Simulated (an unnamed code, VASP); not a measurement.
# Cross-check of SrH3PbI between VASP and the unnamed code, part 2 of 2

Aim: how closely do two programs agree when they are given the same cell, functional and k mesh? The cell is invented: As first built, before any earlier steps moved the atoms or strained the cell (in the runner's words): Pb for half of the Sr in the Sr2H3I structure of space group P-3m1. It may not be a known or stable phase. The cell is taken from a series of runs on this material, whose earlier steps may have relaxed, scaled, displaced or heated it; both programs get it as it stands.

VASP 6.6.1 and the unnamed code.

So far: The starting structure; VASP: relaxation of cell and atoms, PBEsol.

## (3) the unnamed code: relaxation of cell and atoms, PBEsol

Level of this step: the unnamed code beside VASP: Kohn-Sham DFT, plane waves, PBEsol (unnamed code).

The unnamed code runs on its default PAW (the set named soft_2) files.

The same cell, functional, mesh and smearing now go to the unnamed code, which takes its cutoff from its data sets.

input.yaml reads:

```yaml
crystal:
  lattice:
    - [4.0199856213, 0.0, 0.0]
    - [-2.0099928106, 3.4814096709, 0.0]
    - [0.0, 0.0, 7.2794033972]
  atoms:
    - { symbol: Sr, position: [0.6666666667, 0.3333333333, 0.67865529] }
    - { symbol: Pb, position: [0.3333333333, 0.6666666667, 0.32134471] }
    - { symbol: H, position: [0.0, 0.0, 0.5] }
    - { symbol: H, position: [0.6666666667, 0.3333333333, 0.3572515] }
    - { symbol: H, position: [0.3333333333, 0.6666666667, 0.6427485] }
    - { symbol: I, position: [0.0, 0.0, 0.0] }
kpoints:
  mp_grid: { grid: [6, 6, 4] }
scf:
  occupations: { method: gaussian, width: 0.03 }
hamiltonian:
  xc: pbesol
output:
  forces: true
  stress: true
relax:
  f_tol: 0.02
  max_steps: 60
  cell: {}
```

Launch:

```
> dft run input.yaml --threads 2 --pin off --max-ram 4096MiB --backend cpu --events-out ev --progress --plain --runs-dir out
```

Numbers of over 12 decimals in the logs are rounded to 6 here.

The log of the run:

```text
Engine: dft, aarch64-unknown-linux-gnu
Pseudopotentials: kind: paw
Pseudopotential: Sr, paw, valence charge 10, recommended cutoff 420 eV (normal), Sr.paw
Pseudopotential: Pb, paw, valence charge 14, recommended cutoff 420 eV (normal), Pb.paw
Pseudopotential: H, paw, valence charge 1, recommended cutoff 420 eV (normal), H.paw
Pseudopotential: I, paw, valence charge 17, recommended cutoff 420 eV (normal), I.paw
Functional definition: PBEsol
  exchange = pbesol_x
  correlation = pbesol_c
Crystal: 6 atoms, lattice volume = 101.877 Å³
Basis set: ecut = 420 eV, 2005 PW (Γ), exchange–correlation on 54×54×100 points (8 copies of the dense FFT grid, shifted against one another)
Bands: 28, of which v1, the nominal top of the filled ones, is band 22 counted from 1 (21 counted from 0)
Symmetry: 6 space group operations
Space group: P3m1 (ITA 156), of the structure as read, at distance tolerance 4.7e-5 Å
k-points: 24 of 144 (time reversal used)
Non-local potential: Sr, projectors of the file, l = 0: 3, l = 1: 2, l = 2: 2
Non-local potential: Pb, projectors of the file, l = 0: 2, l = 1: 2, l = 2: 2, l = 3: 2
Non-local potential: H, projectors of the file, l = 0: 2, l = 1: 1
Non-local potential: I, projectors of the file, l = 0: 2, l = 1: 2, l = 2: 2, l = 3: 2
PAW form: soft (Blöchl's): semilocal exchange-correlation on the pseudo side does not see the compensation charge
PAW frozen core: Sr, regenerated for the run's functional, and the local potential with it (the file was generated under x = pbe(κ = 0.804, μ = 0.219515), c = pbe(β = 0.066725))
PAW frozen core: Pb, regenerated for the run's functional, and the local potential with it (the file was generated under x = pbe(κ = 0.804, μ = 0.219515), c = pbe(β = 0.066725))
PAW frozen core: I, regenerated for the run's functional, and the local potential with it (the file was generated under x = pbe(κ = 0.804, μ = 0.219515), c = pbe(β = 0.066725))
PAW one-centre angular grid: Sr, 110 points (default); XC on 64 Gauss nodes
PAW one-centre angular grid: Pb, 590 points (default); XC on 64 Gauss nodes
PAW one-centre angular grid: H, 110 points (default); XC on 64 Gauss nodes
PAW one-centre angular grid: I, 590 points (default); XC on 64 Gauss nodes
Initial density: superposition of atomic densities (neutral atoms: chi_scale 0, normalization atom), corrected by the library's trained network
Initial wavefunctions: pseudopotential atomic-orbital guess
Functional: x = pbesol(κ = 0.804, μ = 0.123457), c = pbesol(β = 0.046)
SCF iter   1: F=—  HF=-22728.430231 eV  |F-HF|=—  |Δ(HF+E_count)|=         —  Δρ=4.71e-3  dr2=2.68e-2  ethr=1.77e-3  ⟨swp⟩=11.1  Hψ=3988  notcnv=0  defer=1
preconditioner: auto → Resta (q_TF=auto, 2.372 Å⁻¹)  ε∞=3.0  [insulator: Δε(μ)=0.377 eV  Ē_g=14.768 eV  σ=0.030 eV  W_gap=1.00  n_scr=22 (ndim 8)  ℏωp=20.8 eV  f_vac=0.000  D(μ)=0.00/eV (n_scr^D=0)  ε∞_Penn≈3.0]
SCF iter   2: F=—  HF=-22728.424959 eV  |F-HF|=—  |Δ(HF+E_count)|=   5.27e-3  Δρ=2.20e-3  dr2=4.71e-3  ethr=6.09e-5  ⟨swp⟩=3.0  Hψ=1309  notcnv=0  defer=33
SCF iter   3: F=—  HF=-22728.423943 eV  |F-HF|=—  |Δ(HF+E_count)|=   1.02e-3  Δρ=5.03e-4  dr2=3.25e-4  ethr=1.07e-5  ⟨swp⟩=2.0  Hψ=1014  notcnv=0  defer=33
SCF iter   4: F=—  HF=-22728.423930 eV  |F-HF|=—  |Δ(HF+E_count)|=   1.29e-5  Δρ=1.61e-4  dr2=2.00e-5  ethr=7.39e-7  ⟨swp⟩=3.0  Hψ=1162  notcnv=0  defer=33
SCF iter   5: F=—  HF=-22728.423934 eV  |F-HF|=—  |Δ(HF+E_count)|=   4.07e-6  Δρ=3.49e-5  dr2=1.42e-6  ethr=4.55e-8  ⟨swp⟩=2.2  Hψ=825  notcnv=0  defer=33
SCF iter   6: F=-22728.423935 eV  HF=-22728.423935 eV  |F-HF|=3.88e-9  |Δ(HF+E_count)|=   5.09e-7  Δρ=8.20e-6  dr2=8.68e-8  ethr=2.27e-10  ⟨swp⟩=4.0  Hψ=3376  notcnv=0
SCF 1 converged in 6 iterations: F = -22728.423935 eV  dr2 = 8.68e-8
  greatest PAW one-centre occupation: 0.999 electrons in one spin orbital (limit 2), on the I atom at site 5 (counted from 0), in its partial waves of l = 2
relax step   1: F+E_penalty+E_count = -22728.42393453 eV  Δ(F+E_penalty+E_count) = +0.000e0 eV  max|allowed force component| = 4.672e-1 eV/Å  Δτ_max = 0.0000 Å  P = +4.011 GPa  Ω = 101.877 Å³  (6 SCF iters, dr2 threshold 1.00e-7 eV, accepted)
[...]
relax step   4: F+E_penalty+E_count = -22728.58216883 eV  Δ(F+E_penalty+E_count) = -1.519e-2 eV  max|allowed force component| = 2.196e-1 eV/Å  Δτ_max = 0.0573 Å  P = +0.118 GPa  Ω = 111.856 Å³  energy of the carried Pulay correction = -3.691e-3 eV  (5 SCF iters, dr2 threshold 6.00e-7 eV, accepted)
[...]
relax step   5: F+E_penalty+E_count = -22728.58728273 eV  Δ(F+E_penalty+E_count) = -5.114e-3 eV  max|allowed force component| = 3.887e-2 eV/Å  Δτ_max = 0.0396 Å  P = +0.044 GPa  Ω = 112.230 Å³  energy of the carried Pulay correction = -3.822e-3 eV  (5 SCF iters, dr2 threshold 6.00e-7 eV, accepted)
[...]
relax step   6: F+E_penalty+E_count = -22728.58780969 eV  Δ(F+E_penalty+E_count) = -5.270e-4 eV  max|allowed force component| = 1.186e-2 eV/Å  Δτ_max = 0.0130 Å  P = -0.010 GPa  Ω = 112.378 Å³  energy of the carried Pulay correction = -3.874e-3 eV  (5 SCF iters, dr2 threshold 9.44e-8 eV, accepted)
[...]
relax step   7: F+E_penalty+E_count = -22728.59244030 eV  Δ(F+E_penalty+E_count) = -4.631e-3 eV  max|allowed force component| = 1.222e-2 eV/Å  Δτ_max = 0.0000 Å  P = +0.011 GPa  Ω = 112.378 Å³  stress off target by 2.51e-2 GPa  SCF on the basis re-selected at this cell (its energy is not comparable with the rows above)  (7 SCF iters)
basis re-selected at this cell: Δ(F+E_penalty+E_count) = -4.631e-3 eV, ΔP = +0.021 GPa vs the last step (what re-selecting the basis moved, of the pressure what is left beyond the Pulay correction that the steps carried, after the strain that the cell walked since its last selection, with what the two solves' SCF thresholds leave and, on support functions, any second-order correction that the steps lacked; it is no measure of the basis error at this ecutwfc). The dense FFT grid was sized anew with the basis: this SCF ran on 30×30×54 points, the steps before it on 27×27×50, so part of this shift can come from that change (see relax.cell in the input reference). [rest of the remark cut]
SCF converged after 7 iterations
Free energy (F): -22728.592440 eV
Harris-Foulkes:  -22728.592440 eV  (|F-HF|=1.46e-11)
Internal energy: -22728.592440 eV  (E = F + TS)
E sigma→0 (E₀):  -22728.592440 eV
Fermi energy:    8.601300 eV
--- Per-component energies (eV) ---
  E_band       = -525.432591
  E_kinetic    = 761.920067
  E_local      = -3712.713273  (includes V_loc(G=0)·N_el)
  E_nonlocal   = 470.519056
  E_hartree    = 1602.998129
  E_xc         = -544.984444
  E_vxc        = -457.985435  (∫ρ·V_xc dr)
  E_paw        = -17636.573440  (= ΣΔE_a)
  E_vpaw       = -793.166209  (= ΣTr[D̂ρ^β])
  E_aug_tail   = -0.003153  (compensation charges beyond the density's cutoff)
  E_ewald      = -3670.363988
  E_core_change = 0.608606  (= ΣΔE_core)
  E_smearing   = -0.000000  (= −TS)
  E_closure    = 0.000000  (closes the sum)
  Σ components = -22728.592440   (vs F -22728.592440, Δ=0.00e0)
--- Forces (eV/Å), atoms counted from 1 ---
  atom   1  Sr    -0.00000000     0.00000000     0.00424455
  atom   2  Pb    -0.00000000     0.00000000     0.01221539
  atom   3  H     -0.00000000     0.00000000    -0.00763271
  atom   4  H     -0.00000000     0.00000000    -0.00458313
  atom   5  H      0.00000000     0.00000000    -0.00569323
  atom   6  I      0.00000000    -0.00000000     0.00144974
  max |Σ_I F_I| component: 6.20e-7 eV/Å
--- Stress (GPa, compression-positive) ---
        0.025086      -0.000000       0.000000
       -0.000000       0.025086       0.000000
        0.000000       0.000000      -0.016060
  P = ⅓ Tr σ = 0.0114 GPa (0.114 kbar)
--- Relaxed structure (6 steps of the walk, 6 accepted, 1 SCFs on fresh bases) ---
  F+E_penalty+E_count = -22728.59244030 eV   max|allowed force component| = 1.222e-2 eV/Å   (the final SCF, on the basis selected at the relaxed cell)
  cell:  # Å, volume = 112.3776 Å³
    - [4.163091, -2.9895022413561785e-11, 8.263551793694357e-18]
    - [-2.081545, 3.605342, 8.263551793694352e-18]
    - [1.496366720366531e-17, 2.591783186387061e-17, 7.487162]
  atoms:
    - { symbol: Sr, position: [0.666667, 0.333333, 0.683561] }
    - { symbol: Pb, position: [0.333333, 0.666667, 0.335692] }
    - { symbol: H, position: [1.123753312451035e-18, 1.123753312451035e-18, 0.509682] }
    - { symbol: H, position: [0.666667, 0.333333, 0.361784] }
    - { symbol: H, position: [0.333333, 0.666667, 0.622789] }
    - { symbol: I, position: [-1.5678255569360845e-18, -1.5678255569360837e-18, -0.013508] }
```

It took 18 s on 2 threads of Arm Neoverse V2, shared host; peak memory 0.4 GiB.

## (4) Differences

Known differences besides the potentials themselves: the data sets hold 44 valence electrons in the unnamed code (on its default PAW (the set named soft_2) files) and 34 in VASP; the cutoff is 420 eV in the unnamed code and 600 eV in VASP; the unnamed code makes its cores anew for this functional, VASP keeps those of its PBE data sets; the unnamed code adds a Pulay correction to the stress that steers its cell, VASP none. Total energies have different zeros and are not compared.

The two programs side by side:

| quantity | unnamed code | VASP | difference |
| --- | --- | --- | --- |
| volume (Å³) | 112.38 | 112.81 | -0.38 % |
| edge a after relaxation, in the typed setting (Å) | 4.163 | 4.166 | -0.07 % |
| edge c after relaxation, in the typed setting (Å) | 7.487 | 7.505 | -0.24 % |

## (5) Outcome

```
difference in volume (relaxation of cell and atoms, PBEsol) : -0.38 %
```

**Reading.** The difference in volume is -0.38 % (relaxation of cell and atoms, PBEsol), within the 1.2 % picked in this series as the mark of a large difference, as far as the stopping tolerances let one tell. The data sets hold unlike numbers of valence electrons (44 in the unnamed code and 34 in VASP), so part of the differences may come from the potentials. How closely two codes agree says nothing of how well the functional describes the real material.

[Lines on the potential files, build, host, timing and source positions are cut from VASP's logs without a mark.]

[Logs are printed without paths, hosts, clocks, repeated set-up lines and the standing remarks that a program may print on its own settings, such as how far it seeks lower states.]

[Hosts, paths, dates, database ids (printed as entryN), source tags and the programs' standing remarks are cut or masked in the printed files.]

[VASP runs that did not converge can be left out without a line of their own.]
